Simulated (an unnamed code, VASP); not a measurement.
# Cross-check of MoSeO (2H-MoOSe monolayer) between VASP and the unnamed code

Wanted: the spread between two codes on one cell, functional and k mesh. Of the first pair: The structure shown is the start of the unnamed-code relaxation below; VASP solves that cell, so the two are compared at the walk's first step.

Calculated with the unnamed code; plane waves, with VASP 6.6.1 beside it; PBE.

### Step 1. The starting structure

The cell holds 3 atoms: 1 Se, 1 Mo and 1 O. Cell: a = 3.074 Å, b = 3.074 Å, c = 29.732 Å, α = 90.0°, β = 90.0°, γ = 120.0°. Vacuum lies along c. The height across the vacuum is the one that the program set for its solve, not the one typed.

### Step 2. The unnamed code: relaxation, PBE

The unnamed code runs on its default PAW (the set named soft_2) files.

The two programs are compared at the cell with which this relaxation starts, whose forces are those of its first step.

File input.yaml:

```yaml
crystal:
  lattice:
    - [3.073852, 0.0, 0.0]
    - [-1.536926, 2.6620339195, 0.0]
    - [0.0, 0.0, 20.9660770072]
  atoms:
    - { symbol: Se, position: [0.3333333333, 0.6666666667, 0.4292648547] }
    - { symbol: Mo, position: [0.0, 0.0, 0.5202846257] }
    - { symbol: O, position: [0.3333333333, 0.6666666667, 0.5707351453] }
  periodic: [true, true, false]
kpoints:
  mp_grid: { grid: [12, 12, 1] }
hamiltonian:
  xc: pbe
scf:
  occupations: { method: fermi_dirac, width: 0.05 }
relax:
  f_tol: 0.01
  max_steps: 90
  cell: {}
```

Launch:

```bash
$ dft run input.yaml --threads 4 --pin off --max-ram 8192MiB --backend cpu --events-out ev --progress --plain --runs-dir out
```

Numbers of over 12 decimals in the logs are rounded to 6 here.

What it wrote:

```text
Warning: crystal.periodic: the lattice vector that does not repeat stood 0.000° off the slab's normal, 20.966 Å along it as the deck builds it. The run solves the slab on a vector along the normal, 29.732 Å long, with every atom where it was (on the deck's vector they left 18.00 Å outside them, and the widest stretch free of ions among them is 1.91 Å). A fractional position that the run reports is one of the run's ce [...]
crystal.periodic: the lattice vector that does not repeat stood 0.000° off the slab's normal, 20.966 Å along it as the deck builds it. The run solves the slab on a vector along the normal, 29.732 Å long, with every atom where it was (on the deck's vector they left 18.00 Å outside them, and the widest stretch free of ions among them is 1.91 Å). A fractional position that the run reports is one of the run's cell, which [...]
Engine: dft, x86_64-unknown-linux-gnu
Pseudopotentials: kind: paw
Pseudopotential: Se, paw, valence charge 16, recommended cutoff 420 eV (normal), Se.paw
Pseudopotential: Mo, paw, valence charge 14, recommended cutoff 420 eV (normal), Mo.paw
Pseudopotential: O, paw, valence charge 6, recommended cutoff 420 eV (normal), O.paw
Functional definition: PBE
  parameter kappa = 0.804
  parameter beta = 0.066725
  exchange = pbe_x(kappa = kappa, mu = beta*pi^2/3)
  correlation = pbe_c(beta = beta)
Crystal: 3 atoms, lattice volume = 243.289 Å³
Basis set: ecut = 420 eV, 4719 PW (Γ), exchange–correlation on 48×48×400 points (8 copies of the dense FFT grid, shifted against one another)
Bands: 22, of which v1, the nominal top of the filled ones, is band 18 counted from 1 (17 counted from 0)
Symmetry: 6 space group operations
Space group: P3m1 (ITA 156), of the structure as read, at distance tolerance 6.2e-5 Å
k-points: 19 of 144 (time reversal used)
Non-local potential: Se, projectors of the file, l = 0: 2, l = 1: 2, l = 2: 3, l = 3: 1
Non-local potential: Mo, projectors of the file, l = 0: 3, l = 1: 2, l = 2: 2, l = 3: 1
Non-local potential: O, projectors of the file, l = 0: 2, l = 1: 2, l = 2: 1
PAW form: soft (Blöchl's): semilocal exchange-correlation on the pseudo side does not see the compensation charge
PAW one-centre angular grid: Se, 590 points (default); XC on 64 Gauss nodes
PAW one-centre angular grid: Mo, 590 points (default); XC on 64 Gauss nodes
PAW one-centre angular grid: O, 110 points (default); XC on 64 Gauss nodes
Initial density: superposition of atomic densities (neutral atoms: chi_scale 0, normalization atom), corrected by the library's trained network
Initial wavefunctions: pseudopotential atomic-orbital guess
Functional: x = pbe(κ = 0.804, μ = 0.219515), c = pbe(β = 0.066725)
SCF iter   1: F=—  HF=-10993.274050 eV  |F-HF|=—  |Δ(HF+E_count)|=         —  Δρ=4.93e-3  dr2=6.23e-2  ethr=1.77e-3  ⟨swp⟩=13.7  Hψ=3278  notcnv=0
[...]
SCF iter   8: F=—  HF=-10993.409105 eV  |F-HF|=—  |Δ(HF+E_count)|=   4.38e-5  Δρ=1.22e-5  dr2=3.44e-7  ethr=5.37e-9  ⟨swp⟩=3.5  Hψ=929  notcnv=0
SCF iter   9: F=—  HF=-10993.409105 eV  |F-HF|=—  |Δ(HF+E_count)|=  9.13e-10  Δρ=2.25e-6  dr2=1.53e-8  ethr=9.55e-10  ⟨swp⟩=3.0  Hψ=887  notcnv=0
SCF iter  10: F=—  HF=-10993.409105 eV  |F-HF|=—  |Δ(HF+E_count)|=   3.69e-8  Δρ=3.96e-7  dr2=3.78e-10  ethr=4.24e-11  ⟨swp⟩=3.8  Hψ=882  notcnv=0
SCF iter  11: F=—  HF=-10993.409105 eV  |F-HF|=—  |Δ(HF+E_count)|=   3.17e-9  Δρ=2.21e-7  dr2=5.45e-10  ethr=1.05e-12  ⟨swp⟩=3.9  Hψ=1037  notcnv=0
SCF iter  12: F=—  HF=-10993.409105 eV  |F-HF|=—  |Δ(HF+E_count)|=  2.18e-11  Δρ=2.66e-7  dr2=4.70e-10  ethr=1.05e-12  ⟨swp⟩=2.9  Hψ=670  notcnv=0
SCF iter  13: F=—  HF=-10993.409105 eV  |F-HF|=—  |Δ(HF+E_count)|=  2.55e-11  Δρ=1.11e-7  dr2=9.43e-11  ethr=1.05e-12  ⟨swp⟩=1.9  Hψ=470  notcnv=0
SCF iter  14: F=-10993.409105 eV  HF=-10993.409105 eV  |F-HF|=1.29e-10  |Δ(HF+E_count)|=  6.00e-11  Δρ=1.50e-8  dr2=1.51e-12  ethr=1.00e-12  ⟨swp⟩=8.7  Hψ=2749  notcnv=0
SCF 3 converged in 14 iterations: F = -10993.409105 eV  dr2 = 1.51e-12
relax step   3: F+E_penalty+E_count = -10993.40910502 eV  Δ(F+E_penalty+E_count) = -1.392e-1 eV  max|allowed force component| = 4.664e-1 eV/Å  Δτ_max = 0.0581 Å  P = -0.115 N/m  Ω = 240.850 Å³  energy of the carried Pulay correction = +7.955e-4 eV  fix = [c, alpha, beta]  reactions: c -0.000 N/m  (14 SCF iters, accepted)
[...]
relax step   4: F+E_penalty+E_count = -10993.41751653 eV  Δ(F+E_penalty+E_count) = -8.412e-3 eV  max|allowed force component| = 7.014e-2 eV/Å  Δτ_max = 0.0265 Å  P = +0.262 N/m  Ω = 241.889 Å³  energy of the carried Pulay correction = +4.557e-4 eV  fix = [c, alpha, beta]  reactions: c +0.000 N/m  (7 SCF iters, dr2 threshold 3.00e-7 eV, accepted)
[...]
relax step   5: F+E_penalty+E_count = -10993.41759731 eV  Δ(F+E_penalty+E_count) = -8.079e-5 eV  max|allowed force component| = 2.941e-3 eV/Å  Δτ_max = 0.0020 Å  P = -0.008 N/m  Ω = 242.295 Å³  energy of the carried Pulay correction = +3.231e-4 eV  fix = [c, alpha, beta]  reactions: c -0.000 N/m  (6 SCF iters, dr2 threshold 3.00e-7 eV, accepted)
[...]
relax step   6: F+E_penalty+E_count = -10993.41729007 eV  Δ(F+E_penalty+E_count) = +3.072e-4 eV  max|allowed force component| = 2.997e-3 eV/Å  Δτ_max = 0.0000 Å  P = -0.014 N/m  Ω = 242.295 Å³  fix = [c, alpha, beta]  reactions: c -0.000 N/m  stress off target by 1.42e-2 N/m on what of the cell is left free  SCF on the basis re-selected at this cell (its energy is not comparable with the rows above)  (7 SCF iters)
basis re-selected at this cell: Δ(F+E_penalty+E_count) = +3.072e-4 eV, ΔP = -0.007 N/m vs the last step (what re-selecting the basis moved, of the pressure what is left beyond the Pulay correction that the steps carried, after the strain that the cell walked since its last selection, with what the two solves' SCF thresholds leave and, on support functions, any second-order correction that the steps lacked; it is no m [...]
SCF converged after 7 iterations
Free energy (F): -10993.417290 eV
Harris-Foulkes:  -10993.417290 eV  (|F-HF|=2.36e-11)
Internal energy: -10993.417279 eV  (E = F + TS)
E sigma→0 (E₀):  -10993.417285 eV
Entropy (-TS):   -0.000011 eV (-0.004 meV/atom)
Fermi energy:    -4.889262 eV
--- Per-component energies (eV) ---
  E_band       = -1134.741506
  E_kinetic    = 733.371975
  E_local      = -90344.769590  (includes V_loc(G=0)·N_el)
  E_nonlocal   = -405.840602
  E_hartree    = 44631.553775
  E_xc         = -361.560776
  E_vxc        = -421.441922  (∫ρ·V_xc dr)
  E_paw        = -5269.509491  (= ΣΔE_a)
  E_vpaw       = 40.829213  (= ΣTr[D̂ρ^β])
  E_aug_tail   = 0.001833  (compensation charges beyond the density's cutoff)
  E_ewald      = 40023.335595
  E_smearing   = -0.000011  (= −TS)
  E_closure    = 0.000000  (closes the sum)
  Σ components = -10993.417290   (vs F -10993.417290, Δ=0.00e0)
--- Forces (eV/Å), atoms counted from 1 ---
  atom   1  Se    -0.00000000    -0.00000000     0.00233639
  atom   2  Mo     0.00000000    -0.00000000    -0.00299676
  atom   3  O      0.00000000    -0.00000000     0.00066082
  max |Σ_I F_I| component: 4.54e-7 eV/Å
--- 2D stress c σ (N/m, compression-positive) ---
       -0.014233      -0.000000      -0.000000
       -0.000000      -0.014233       0.000000
       -0.000000       0.000000      -0.000000
  P = ½ c Tr σ = -0.0142 N/m
--- Relaxed structure (5 steps of the walk, 4 accepted, 1 SCFs on fresh bases) ---
  F+E_penalty+E_count = -10993.41729007 eV   max|allowed force component| = 2.997e-3 eV/Å   (the final SCF, on the basis selected at the relaxed cell)
  cell:  # Å, volume = 242.2955 Å³
    - [3.067568, 0, 0]
    - [-1.533784, 2.656592, 0]
    - [0, 0, 29.732154]
  atoms:
    - { symbol: Se, position: [0.333333, 0.666667, 0.305206] }
    - { symbol: Mo, position: [2.422873177896227e-17, 4.845746356115571e-17, 0.364744] }
    - { symbol: O, position: [0.333333, 0.666667, 0.402102] }
```

Elapsed: 13 s, on 4 threads of Intel Xeon Platinum 8488C (Sapphire Rapids), shared host; peak memory 0.6 GiB.

Reading the cycles: dr2 is the Hartree energy of the density residual (eV), the measure of convergence; HF is the Harris–Foulkes estimate of the energy, which meets the free energy F at convergence.

### Step 3. VASP: single point, PBE, start cell, pair 1

The same cell, functional, mesh and smearing now go to VASP, with its own data sets.

Lines of VASP's logs that name or quote its potential files are left out.

File INCAR:

```
SYSTEM = MoSeO
PREC = Accurate
ENCUT = 520
EDIFF = 1E-06
NELM = 120
ISMEAR = -1
SIGMA = 0.05
LREAL = .FALSE.
ALGO = Normal
GGA = PE
NBANDS = 19
LASPH = .TRUE.
LORBIT = 11
LWAVE = .FALSE.
LCHARG = .FALSE.
ISIF = 2
LDIPOL = .TRUE.
IDIPOL = 3
DIPOL = 0.5 0.5 0.358
LVHAR = .TRUE.
GGA_COMPAT = .FALSE.
EFERMI = MIDGAP
NELMDL = -8
```

File POSCAR:

```
MoSeO
1.0
    3.0738520000      0.0000000000      0.0000000000
   -1.5369260000      2.6620340000      0.0000000000
    0.0000000000      0.0000000000     29.7321540000
Se Mo O
1 1 1
Direct
    0.3333332707      0.6666665414      0.3027025893
    0.9999999374      0.9999998747      0.3668865700
    0.3333332707      0.6666665414      0.4024624990
```

File KPOINTS:

```
Automatic mesh
0
Gamma
12 12 1
0 0 0
```

Potentials, in the order of the species: Se, Mo_sv and O (PBE family, release 64).

Launch:

```bash
$ mpirun -np 1 vasp_std
```

What it wrote:

```text
[banner, memory and clock lines left out]
running    1 mpi-ranks, on    1 nodes
 distrk:  each k-point on    1 cores,    1 groups
 distr:  one band on    1 cores,    1 groups

 POSCAR found type information on POSCAR SeMoO
 POSCAR found :  3 types and       3 ions
 LDA part: xc-table for (Slater+PW92), standard interpolation
 POSCAR, INCAR and KPOINTS ok, starting setup
 FFT: planning ... GRIDC
 FFT: planning ... GRID_SOFT
 FFT: planning ... GRID
 WAVECAR not read
 entering main loop
       N       E                     dE             d eps       ncg     rms          rms(c)
DAV:   1     0.164629754877E+03    0.16463E+03   -0.13237E+04  1018   0.104E+03
DAV:   2    -0.104197292995E+02   -0.17505E+03   -0.17052E+03  1016   0.233E+02
DAV:   3    -0.256578874002E+02   -0.15238E+02   -0.15121E+02   976   0.666E+01
DAV:   4    -0.258732762039E+02   -0.21539E+00   -0.21447E+00   963   0.807E+00
DAV:   5    -0.258751612541E+02   -0.18851E-02   -0.18840E-02   915   0.783E-01
DAV:   6    -0.258751935661E+02   -0.32312E-04   -0.32310E-04   959   0.993E-02
DAV:   7    -0.258751943482E+02   -0.78210E-06   -0.78186E-06   940   0.139E-02
DAV:   8    -0.258751943717E+02   -0.23460E-07   -0.23501E-07   807   0.230E-03    0.242E+01
DAV:   9    -0.233997846125E+02    0.24754E+01   -0.23733E+01   797   0.343E+01    0.785E+00
DAV:  10    -0.230731876852E+02    0.32660E+00   -0.11719E+01   824   0.211E+01    0.760E+00
DAV:  11    -0.227244658585E+02    0.34872E+00   -0.42592E+00   790   0.107E+01    0.163E+00
DAV:  12    -0.226379964060E+02    0.86469E-01   -0.82275E-01   947   0.433E+00    0.508E-01
DAV:  13    -0.226352459951E+02    0.27504E-02   -0.51005E-02   858   0.134E+00    0.238E-01
DAV:  14    -0.226347218072E+02    0.52419E-03   -0.59865E-03   873   0.529E-01    0.920E-02
[...]
DAV:  20    -0.226348046193E+02   -0.32929E-04   -0.33618E-06   851   0.870E-03    0.397E-03
DAV:  21    -0.226348519363E+02   -0.47317E-04   -0.55296E-06   901   0.117E-02    0.291E-03
DAV:  22    -0.226348627933E+02   -0.10857E-04   -0.55635E-07   759   0.433E-03    0.130E-03
DAV:  23    -0.226348759808E+02   -0.13187E-04   -0.41662E-07   679   0.218E-03    0.332E-04
DAV:  24    -0.226348830667E+02   -0.70860E-05   -0.26143E-07   714   0.140E-03    0.355E-04
DAV:  25    -0.226348869498E+02   -0.38831E-05   -0.15880E-07   666   0.161E-03    0.444E-04
DAV:  26    -0.226348881877E+02   -0.12380E-05   -0.29337E-08   534   0.885E-04    0.126E-04
DAV:  27    -0.226348888995E+02   -0.71173E-06   -0.17222E-08   531   0.586E-04
   1 F= -.22634889E+02 E0= -.22634769E+02  d E =-.239361E-03
```

(Continued in part 2 of 2.)

[Lines on the potential files, build, host, timing and source positions are cut from VASP's logs without a mark.]

[Logs are printed without paths, hosts, clocks, repeated set-up lines and the standing remarks that a program may print on its own settings, such as how far it seeks lower states.]

[Hosts, paths, dates, database ids (printed as entryN), source tags and the programs' standing remarks are cut or masked in the printed files.]

[VASP runs that did not converge can be left out without a line of their own.]
